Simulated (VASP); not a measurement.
Write the native input for VASP 6.6.1 that does the following.

```
Task                   : single point
Functional             : PBE
Dispersion             : D3(BJ)
Potentials or basis    : VASP PAW PBE potentials, release 64 (Ti_sv, Cl)
Cutoff                 : 400 eV
k mesh                 : 1 × 1 × 1
Occupations            : gaussian, width 0.005 eV
Spin                   : no spin polarisation
Further INCAR settings : ALGO = Fast; EDIFF = 1e-06; ISYM = 0
```

The structure of TiCl4 lies in POSCAR:

```
TiCl4
1.0
   13.8709050016      0.0000000000      0.0000000000
    0.0000000000     14.3709050016      0.0000000000
    0.0000000000      0.0000000000     14.8709050016
Ti Cl
1 4
Direct
    0.5027000000      0.5044000000      0.5007000000
    0.3474000000      0.5115000000      0.4784000000
    0.5730000000      0.4506000000      0.3802000000
    0.5575000000      0.6435000000      0.5302000000
    0.5326000000      0.4124000000      0.6140000000
```

The input as run:

INCAR

```
ALGO = Fast ; EDIFF = 1E-6
ENCUT = 400 ; GGA = PE
ISIF = 2 ; ISMEAR = 0
ISYM = 0 ; IVDW = 12
LASPH = True ; LCHARG = False
LREAL = False ; LWAVE = False
NELM = 80 ; PREC = Accurate
SIGMA = 0.005
```

KPOINTS

```
k-points
0
Gamma
  1 1 1
```

Potentials or basis: VASP PAW PBE potentials, release 64 (Ti_sv, Cl).

The run is started by

```console
$ cat potpaw_PBE.64/Ti_sv/POTCAR potpaw_PBE.64/Cl/POTCAR > POTCAR
$ mpirun -np 4 vasp_gam > vasp.out
```

Results of the run:

```json
{
  "Largest force": "0.029 eV/Å",
  "Gap between the frontier levels": "3.65 eV",
  "Dispersion energy per atom": "-0.046 eV"
}
```

Wall time 53 s on 4 MPI ranks on Intel(R) Xeon(R) 6975P-C (Granite Rapids), with other jobs on the host, peak memory 0.55 GiB a rank.
